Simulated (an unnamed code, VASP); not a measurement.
# Cross-check of TeWSe (1T WSeTe monolayer) between VASP and the unnamed code

One calculation is typed for both programs; each brings its own data sets. How far apart do they land? The structure shown is the start of the unnamed-code relaxation below; VASP solves that cell, so the two are compared at the walk's first step.

Calculated with the unnamed code; plane waves, with VASP 6.6.1 beside it; PBE.

## (1) The structure

The cell holds 3 atoms: 1 W, 1 Se and 1 Te. Cell: a = 3.403 Å, b = 3.403 Å, c = 16.350 Å, α = 90.0°, β = 90.0°, γ = 120.0°. As first built, before any earlier steps moved the atoms or strained the cell (in the runner's words): own sheet built from covalent radii; start for a relaxation. Vacuum lies along c.

Coordinates:

```cif
data_structure
_symmetry_space_group_name_H-M 'P 1'
_symmetry_Int_Tables_number 1
_cell_length_a 3.4032
_cell_length_b 3.4032
_cell_length_c 16.3500
_cell_angle_alpha 90.000
_cell_angle_beta 90.000
_cell_angle_gamma 120.000
_cell_volume 163.99
loop_
_atom_site_label
_atom_site_type_symbol
_atom_site_fract_x
_atom_site_fract_y
_atom_site_fract_z
_atom_site_occupancy
W1 W 0.00000 0.00000 0.50696 1
Se2 Se 0.33333 0.66667 0.60595 1
Te3 Te 0.66667 0.33333 0.38709 1
```

## (2) the unnamed code: relaxation, PBE

The unnamed code runs on its PAW soft_1 files.

The two programs are compared at the cell with which this relaxation starts, whose forces are those of its first step.

The input, input.yaml:

```yaml
crystal:
  lattice:
    - [3.4031840358, 0.0, 0.0]
    - [-1.7015920179, 2.9472438287, 0.0]
    - [0.0, 0.0, 16.35]
  atoms:
    - { symbol: W, position: [0.0, 0.0, 0.5069600722] }
    - { symbol: Se, position: [0.3333333333, 0.6666666667, 0.6059472356] }
    - { symbol: Te, position: [0.6666666667, 0.3333333333, 0.3870926922] }
kpoints:
  mp_grid: { grid: [8, 8, 1] }
scf:
  occupations: { method: fermi_dirac, width: 0.05 }
  max_iter: 100
  lower_state_search: "off"
hamiltonian:
  xc: pbe
  pseudopotentials: { kind: paw, paw: { folder: soft_1 } }
relax:
  adjacent_minimum: "off"
  f_tol: 0.01
  max_steps: 60
  cell: { fix: [c, alpha, beta] }
```

Started as:

```
dft run input.yaml --threads 4 --pin off --max-ram 10240MiB --backend cpu --events-out ev --progress --plain --runs-dir out
```

Numbers of over 12 decimals in the logs are rounded to 6 here.

What it wrote:

```text
Engine: dft, x86_64-unknown-linux-gnu
Pseudopotentials: kind: paw
Pseudopotential: W, paw, valence charge 14, recommended cutoff 420 eV (normal), soft_1/W.paw
Pseudopotential: Se, paw, valence charge 16, recommended cutoff 420 eV (normal), soft_1/Se.paw
Pseudopotential: Te, paw, valence charge 16, recommended cutoff 420 eV (normal), soft_1/Te.paw
Functional definition: PBE
  parameter kappa = 0.804
  parameter beta = 0.066725
  exchange = pbe_x(kappa = kappa, mu = beta*pi^2/3)
  correlation = pbe_c(beta = beta)
Crystal: 3 atoms, lattice volume = 163.991 Å³
Basis set: ecut = 420 eV, 3211 PW (Γ), exchange–correlation on 48×48×240 points (8 copies of the dense FFT grid, shifted against one another)
Bands: 28, of which v1, the nominal top of the filled ones, is band 23 counted from 1 (22 counted from 0)
Symmetry: 6 space group operations
Space group: P3m1 (ITA 156), of the structure as read, at distance tolerance 5.5e-5 Å
k-points: 10 of 64 (time reversal used)
Non-local potential: W, projectors of the file, l = 0: 3, l = 1: 2, l = 2: 2, l = 3: 1
Non-local potential: Se, projectors of the file, l = 0: 2, l = 1: 2, l = 2: 3, l = 3: 1
Non-local potential: Te, projectors of the file, l = 0: 2, l = 1: 2, l = 2: 2, l = 3: 1
PAW form: soft (Blöchl's): semilocal exchange-correlation on the pseudo side does not see the compensation charge
PAW one-centre angular grid: W, 590 points (default); XC on 64 Gauss nodes
PAW one-centre angular grid: Se, 590 points (default); XC on 64 Gauss nodes
PAW one-centre angular grid: Te, 590 points (default); XC on 64 Gauss nodes
Initial density: superposition of atomic densities (neutral atoms: chi_scale 0, normalization atom)
Initial wavefunctions: pseudopotential atomic-orbital guess
Functional: x = pbe(κ = 0.804, μ = 0.219515), c = pbe(β = 0.066725)
SCF iter   1: F=—  HF=-22835.677236 eV  |F-HF|=—  |Δ(HF+E_count)|=         —  Δρ=1.93e-2  dr2=2.19e0  ethr=3.10e-3  ⟨swp⟩=9.9  Hψ=1462  notcnv=0
preconditioner: auto → LDOS  [insulator: Δε(μ)=0.358 eV  Ē_g=8.174 eV  σ=0.050 eV  W_gap=0.94  n_scr=28 (ndim 8)  ℏωp=12.3 eV  f_vac=0.559  D(μ)=0.26/eV (n_scr^D=2)  ε∞_Penn≈3.3  β→1.0]
SCF iter   2: F=—  HF=-22835.788937 eV  |F-HF|=—  |Δ(HF+E_count)|=   1.12e-1  Δρ=1.67e-2  dr2=3.66e0  ethr=3.10e-3  ⟨swp⟩=4.7  Hψ=699  notcnv=0
SCF iter   3: F=—  HF=-22835.315635 eV  |F-HF|=—  |Δ(HF+E_count)|=   4.73e-1  Δρ=3.26e-3  dr2=5.87e-2  ethr=3.10e-3  ⟨swp⟩=3.6  Hψ=505  notcnv=0
SCF iter   4: F=—  HF=-22835.310654 eV  |F-HF|=—  |Δ(HF+E_count)|=   4.98e-3  Δρ=1.38e-3  dr2=1.23e-2  ethr=1.28e-4  ⟨swp⟩=2.8  Hψ=479  notcnv=0
SCF iter   5: F=—  HF=-22835.309042 eV  |F-HF|=—  |Δ(HF+E_count)|=   1.61e-3  Δρ=3.07e-4  dr2=1.20e-4  ethr=2.67e-5  ⟨swp⟩=2.0  Hψ=384  notcnv=0
SCF iter   6: F=—  HF=-22835.309062 eV  |F-HF|=—  |Δ(HF+E_count)|=   1.97e-5  Δρ=8.39e-5  dr2=2.25e-5  ethr=2.61e-7  ⟨swp⟩=3.8  Hψ=624  notcnv=0
SCF iter   7: F=—  HF=-22835.308998 eV  |F-HF|=—  |Δ(HF+E_count)|=   6.31e-5  Δρ=2.65e-5  dr2=1.03e-6  ethr=4.89e-8  ⟨swp⟩=2.9  Hψ=447  notcnv=0
SCF iter   8: F=—  HF=-22835.308999 eV  |F-HF|=—  |Δ(HF+E_count)|=   8.16e-7  Δρ=6.53e-6  dr2=1.02e-7  ethr=2.17e-10  ⟨swp⟩=6.0  Hψ=1169  notcnv=0
SCF iter   9: F=-22835.308999 eV  HF=-22835.308999 eV  |F-HF|=1.78e-9  |Δ(HF+E_count)|=   2.12e-8  Δρ=1.40e-6  dr2=6.57e-9  ethr=2.17e-10  ⟨swp⟩=5.0  Hψ=982  notcnv=0
SCF 1 converged in 9 iterations: F = -22835.308999 eV  dr2 = 6.57e-9
  greatest PAW one-centre occupation: 1.000 electrons in one spin orbital (limit 2), on the Se atom at site 1 (counted from 0), in its partial waves of l = 2
relax step   1: F+E_penalty+E_count = -22835.30899925 eV  Δ(F+E_penalty+E_count) = +0.000e0 eV  max|allowed force component| = 1.650e-1 eV/Å  Δτ_max = 0.0000 Å  P = +0.028 GPa  Ω = 163.991 Å³  fix = [c, alpha, beta]  reactions: c +0.160 GPa  (9 SCF iters, dr2 threshold 1.00e-7 eV, accepted)
[...]
relax step   2: F+E_penalty+E_count = -22835.30971972 eV  Δ(F+E_penalty+E_count) = -7.205e-4 eV  max|allowed force component| = 1.361e-1 eV/Å  Δτ_max = 0.0171 Å  P = -0.043 GPa  Ω = 162.848 Å³  energy of the carried Pulay correction = +1.168e-4 eV  fix = [c, alpha, beta]  reactions: c -0.110 GPa  (5 SCF iters, dr2 threshold 3.00e-7 eV, accepted)
[...]
relax step   3: F+E_penalty+E_count = -22835.31028885 eV  Δ(F+E_penalty+E_count) = -5.691e-4 eV  max|allowed force component| = 3.370e-3 eV/Å  Δτ_max = 0.0062 Å  P = -0.009 GPa  Ω = 163.174 Å³  energy of the carried Pulay correction = +8.347e-5 eV  fix = [c, alpha, beta]  reactions: c -0.012 GPa  (5 SCF iters, dr2 threshold 3.00e-7 eV, accepted)
[...]
relax step   4: F+E_penalty+E_count = -22835.31019629 eV  Δ(F+E_penalty+E_count) = +9.256e-5 eV  max|allowed force component| = 3.362e-3 eV/Å  Δτ_max = 0.0000 Å  P = -0.009 GPa  Ω = 163.174 Å³  fix = [c, alpha, beta]  reactions: c -0.011 GPa  stress off target by 7.85e-3 GPa on what of the cell is left free  SCF on the basis re-selected at this cell (its energy is not comparable with the rows above)  (5 SCF iters)
basis re-selected at this cell: Δ(F+E_penalty+E_count) = +9.256e-5 eV, ΔP = -0.000 GPa vs the last step (what re-selecting the basis moved, of the pressure what is left beyond the Pulay correction that the steps carried, after the strain that the cell walked since its last selection, with what the two solves' SCF thresholds leave and, on support functions, any second-order correction that the steps lacked; it is no m [...]
SCF converged after 5 iterations
Free energy (F): -22835.310196 eV
Harris-Foulkes:  -22835.310196 eV  (|F-HF|=3.64e-12)
Internal energy: -22835.306331 eV  (E = F + TS)
E sigma→0 (E₀):  -22835.308264 eV
Entropy (-TS):   -0.003865 eV (-1.288 meV/atom)
Fermi energy:    3.063158 eV
--- Per-component energies (eV) ---
  E_band       = -1197.088979
  E_kinetic    = 704.601919
  E_local      = -27701.669779  (includes V_loc(G=0)·N_el)
  E_nonlocal   = -312.944102
  E_hartree    = 13641.284916
  E_xc         = -474.651296
  E_vxc        = -422.962267  (∫ρ·V_xc dr)
  E_paw        = -15379.388676  (= ΣΔE_a)
  E_vpaw       = -746.684283  (= ΣTr[D̂ρ^β])
  E_aug_tail   = -0.000118  (compensation charges beyond the density's cutoff)
  E_ewald      = 6687.460805
  E_smearing   = -0.003865  (= −TS)
  E_closure    = 0.000000  (closes the sum)
  Σ components = -22835.310196   (vs F -22835.310196, Δ=0.00e0)
--- Forces (eV/Å), atoms counted from 1 ---
  atom   1  W     -0.00000000     0.00000000    -0.00121832
  atom   2  Se     0.00000000     0.00000000    -0.00214272
  atom   3  Te    -0.00000000     0.00000000     0.00336185
  max |Σ_I F_I| component: 8.12e-7 eV/Å
--- Stress (GPa, compression-positive) ---
       -0.007846       0.000000      -0.000000
        0.000000      -0.007846       0.000000
       -0.000000       0.000000      -0.011395
  P = ⅓ Tr σ = -0.0090 GPa (-0.090 kbar)
--- Relaxed structure (3 steps of the walk, 3 accepted, 1 SCFs on fresh bases) ---
  F+E_penalty+E_count = -22835.31019629 eV   max|allowed force component| = 3.362e-3 eV/Å   (the final SCF, on the basis selected at the relaxed cell)
  cell:  # Å, volume = 163.1739 Å³
    - [3.394698, 0.0, 0]
    - [-1.697349, 2.939894, 0]
    - [0, 0, 16.35]
  atoms:
    - { symbol: W, position: [-1.1555289792427203e-19, 0, 0.506635] }
    - { symbol: Se, position: [0.333333, 0.666667, 0.606614] }
    - { symbol: Te, position: [0.666667, 0.333333, 0.386751] }
```

Wall time 3.9 s (4 threads of Intel Xeon Platinum 8375C at 2.90GHz (Ice Lake), shared host); peak memory 0.54 GiB.

## (3) VASP: single point, PBE, start cell

The same cell, functional, mesh and smearing now go to VASP, with its own data sets.

Lines of VASP's logs that name or quote its potential files are left out.

The input, INCAR:

```
SYSTEM = TeWSe
PREC = Accurate
ENCUT = 520
EDIFF = 1E-06
NELM = 120
ISMEAR = -1
SIGMA = 0.05
LREAL = .FALSE.
ALGO = Normal
GGA = PE
NBANDS = 15
LASPH = .TRUE.
LORBIT = 11
LWAVE = .FALSE.
LCHARG = .FALSE.
ISIF = 2
GGA_COMPAT = .FALSE.
EFERMI = MIDGAP
```

The input, POSCAR:

```
TeWSe
1.0
    3.4031840000      0.0000000000      0.0000000000
   -1.7015920000      2.9472440000      0.0000000000
    0.0000000000      0.0000000000     16.3500000000
W Se Te
1 1 1
Direct
    0.0000000000      0.0000000000      0.5069600612
    0.3333332768      0.6666665536      0.6059472171
    0.6666667232      0.3333334464      0.3870927217
```

The input, KPOINTS:

```
Automatic mesh
0
Gamma
8 8 1
0 0 0
```

PAW data sets: W, Se and Te (PBE family, release 64).

Started as:

```
mpirun -np 1 vasp_std
```

What it wrote:

```text
[banner, memory and clock lines left out]
running    1 mpi-ranks, on    1 nodes
 distrk:  each k-point on    1 cores,    1 groups
 distr:  one band on    1 cores,    1 groups

 POSCAR found type information on POSCAR W SeTe
 POSCAR found :  3 types and       3 ions
 LDA part: xc-table for (Slater+PW92), standard interpolation
 POSCAR, INCAR and KPOINTS ok, starting setup
 FFT: planning ... GRIDC
 FFT: planning ... GRID_SOFT
 FFT: planning ... GRID
 WAVECAR not read
 entering main loop
       N       E                     dE             d eps       ncg     rms          rms(c)
DAV:   1     0.103761545030E+03    0.10376E+03   -0.63252E+03   300   0.909E+02
DAV:   2    -0.108566579386E+02   -0.11462E+03   -0.10759E+03   477   0.173E+02
DAV:   3    -0.205923912271E+02   -0.97357E+01   -0.96290E+01   426   0.549E+01
DAV:   4    -0.207945360897E+02   -0.20214E+00   -0.20194E+00   401   0.945E+00
DAV:   5    -0.207997285276E+02   -0.51924E-02   -0.51923E-02   476   0.135E+00    0.194E+01
DAV:   6    -0.201266354717E+02    0.67309E+00   -0.25064E+00   433   0.101E+01    0.831E+00
DAV:   7    -0.200692452873E+02    0.57390E-01   -0.20433E+00   384   0.880E+00    0.478E+00
DAV:   8    -0.198935867751E+02    0.17566E+00   -0.38389E-01   370   0.462E+00    0.762E-01
DAV:   9    -0.198947171460E+02   -0.11304E-02   -0.43425E-02   398   0.130E+00    0.327E-01
DAV:  10    -0.198934404556E+02    0.12767E-02   -0.29382E-03   405   0.355E-01    0.182E-01
DAV:  11    -0.198927975484E+02    0.64291E-03   -0.10432E-03   419   0.205E-01    0.666E-02
DAV:  12    -0.198926095572E+02    0.18799E-03   -0.30264E-04   413   0.969E-02    0.505E-02
DAV:  13    -0.198925482786E+02    0.61279E-04   -0.36270E-05   419   0.365E-02    0.438E-02
DAV:  14    -0.198924848506E+02    0.63428E-04   -0.12400E-04   377   0.529E-02    0.116E-02
DAV:  15    -0.198925519169E+02   -0.67066E-04   -0.95250E-06   356   0.177E-02    0.885E-03
DAV:  16    -0.198926700043E+02   -0.11809E-03   -0.11703E-05   385   0.177E-02    0.124E-02
DAV:  17    -0.198926829229E+02   -0.12919E-04   -0.68424E-07   353   0.473E-03    0.728E-03
DAV:  18    -0.198927246638E+02   -0.41741E-04   -0.11686E-06   316   0.509E-03    0.329E-03
DAV:  19    -0.198927310284E+02   -0.63646E-05   -0.11954E-07   332   0.167E-03    0.116E-03
DAV:  20    -0.198927404617E+02   -0.94333E-05   -0.56067E-07   284   0.293E-03    0.122E-03
DAV:  21    -0.198927407894E+02   -0.32775E-06   -0.38384E-08   332   0.136E-03
   1 F= -.19892741E+02 E0= -.19890829E+02  d E =-.382328E-02
```

Hardware: 1 MPI rank of AMD EPYC 9R45 (Zen 5), shared host.

OUTCAR, selected parts (step 3):

```text
ion  position               nearest neighbor table
   1  0.000  0.000  0.507-   2 2.55   2 2.55   2 2.55   3 2.78   3 2.78   3 2.78
   2  0.333  0.667  0.606-   1 2.55   1 2.55   1 2.55
   3  0.667  0.333  0.387-   1 2.78   1 2.78   1 2.78

  LATTYP: Found a hexagonal cell.
 ALAT       =     3.4031840000
 C/A-ratio  =     4.8043244209

 Subroutine GETGRP returns: Found  6 space group operations
 (whereof  6 operations were pure point group operations)

The static configuration has the point symmetry C_3v.

 Found     10 irreducible k-points:

   k-points           NKPTS =     10   k-points in BZ     NKDIM =     10   number of bands    NBANDS=     15

   dimension x,y,z NGX =    28 NGY =   28 NGZ =  126
   dimension x,y,z NGXF=    56 NGYF=   56 NGZF=  252

   ENCUT  =  520.0 eV  38.22 Ry    6.18 a.u.   6.33  6.33 30.40*2*pi/ulx,y,z

   NELECT =      18.0000    total number of electrons

 k-points in reciprocal lattice and weights: Automatic mesh
   0.00000000  0.00000000  0.00000000       0.016
   0.12500000  0.00000000  0.00000000       0.094
   0.25000000  0.00000000  0.00000000       0.094
   0.37500000  0.00000000  0.00000000       0.094
   0.50000000  0.00000000  0.00000000       0.047
   0.12500000  0.12500000  0.00000000       0.094
   0.25000000  0.12500000  0.00000000       0.188
   0.37500000  0.12500000  0.00000000       0.188
   0.25000000  0.25000000  0.00000000       0.094
   0.37500000  0.25000000  0.00000000       0.094

 average (electrostatic) potential at core
       1 -45.9848       2 -58.5275       3 -94.6958

 E-fermi :   0.3830

 k-point     1 :       0.0000    0.0000    0.0000
  band No.  band energies     occupation
    ...
      5      -2.7218      2.00000
      6      -2.7218      2.00000
      7      -0.5897      2.00000
      8      -0.2417      1.99999
      9      -0.2417      1.99999
     10       1.3376      0.00000
     11       1.3376      0.00000
     12       3.5479      0.00000
     13       4.0893      0.00000
     14       4.0893      0.00000
    ...

 k-point     2 :       0.1250    0.0000    0.0000
  band No.  band energies     occupation
    ...
      5      -2.6419      2.00000
      6      -2.2754      2.00000
      7      -1.2425      2.00000
      8      -0.6035      2.00000
      9      -0.5141      2.00000
     10       1.0084      0.00001
     11       1.5866      0.00000
     12       2.9987      0.00000
     13       3.8407      0.00000
     14       3.9270      0.00000
    ...

 k-point     3 :       0.2500    0.0000    0.0000
  band No.  band energies     occupation
    ...
      5      -3.4404      2.00000
      6      -2.6516      2.00000
      7      -2.1205      2.00000
      8      -0.9657      2.00000
      9      -0.8560      2.00000
     10       0.8424      0.00020
     11       1.6232      0.00000
     12       2.7117      0.00000
     13       3.7004      0.00000
     14       4.6932      0.00000
    ...

  Total       -0.2522391     -0.2522392     -0.0621120      0.0000000     -0.0000000      0.0000000
  in kB       -2.4643577     -2.4643581     -0.6068301      0.0000000     -0.0000000      0.0000000
  external PRESSURE =      -1.8451820 kB  Pullay stress =       0.0000000 kB

  energy-cutoff  :      520.00
  volume of cell :      163.99
      direct lattice vectors                 reciprocal lattice vectors
     3.403184000  0.000000000  0.000000000     0.293842472  0.169650019  0.000000000
    -1.701592000  2.947244000  0.000000000     0.000000000  0.339300038  0.000000000
     0.000000000  0.000000000 16.350000000     0.000000000  0.000000000  0.061162080

 POSITION                                       TOTAL-FORCE (eV/Angst)
 -----------------------------------------------------------------------------------
      0.00000      0.00000      8.28880        -0.000000      0.000000     -0.173210
     -0.00000      1.96483      9.90724        -0.000000     -0.000000      0.081125
      1.70159      0.98241      6.32897         0.000000      0.000000      0.092085
 -----------------------------------------------------------------------------------
    total drift:                                0.000000      0.000026     -0.000263

  FREE ENERGIE OF THE ION-ELECTRON SYSTEM (eV)
  ---------------------------------------------------
  free  energy   TOTEN  =       -19.8927407894 eV

  energy  without entropy=      -19.8889175113  energy(sigma->0) =      -19.89082915

 total charge
# of ion       s       p       d       tot
------------------------------------------
    1        0.513   0.542   4.107   5.162
    2        1.472   2.328   0.068   3.868
    3        1.389   1.948   0.070   3.407
--------------------------------------------------
tot          3.374   4.818   4.246  12.438

[... 3 further parts left out ...]
```

## (4) Side by side

Known differences besides the potentials themselves: the data sets hold 46 valence electrons in the unnamed code (on its PAW soft_1 files) and 18 in VASP; the cutoff is 420 eV in the unnamed code and 520 eV in VASP. Total energies have different zeros and are not compared.

Forces (eV/Å; atoms numbered as in POSCAR):

```
atom       unnamed x, y, z          VASP x, y, z
  W1  0.000, 0.000, -0.165  0.000, 0.000, -0.173
 Se2   0.000, 0.000, 0.137   0.000, 0.000, 0.081
 Te3   0.000, 0.000, 0.028   0.000, 0.000, 0.092
```

The forces differ by 28 meV/Å r.m.s., which is 40.0 % of the r.m.s. force of 0.071 eV/Å (both taken over all components). Where the cell holds vacuum, a pressure given here is an average over it and none of the material.

## (5) Results

```json
{
 "r.m.s. force difference (single point, PBE, start cell)": "28 meV/Å"
}
```

In words: The r.m.s. force difference is 28 meV/Å (single point, PBE, start cell), beyond the 12 meV/Å picked in this series as the mark of a large difference. The data sets hold unlike numbers of valence electrons (46 in the unnamed code and 18 in VASP), so part of the differences may come from the potentials. What causes the difference of the single point, PBE, start cell pair stays open here. How closely two codes agree says nothing of how well the functional describes the real material.

[Lines on the potential files, build, host, timing and source positions are cut from VASP's logs without a mark.]

[Logs are printed without paths, hosts, clocks, repeated set-up lines and the standing remarks that a program may print on its own settings, such as how far it seeks lower states.]

[Hosts, paths, dates, database ids (printed as entryN), source tags and the programs' standing remarks are cut or masked in the printed files.]

[VASP runs that did not converge can be left out without a line of their own.]
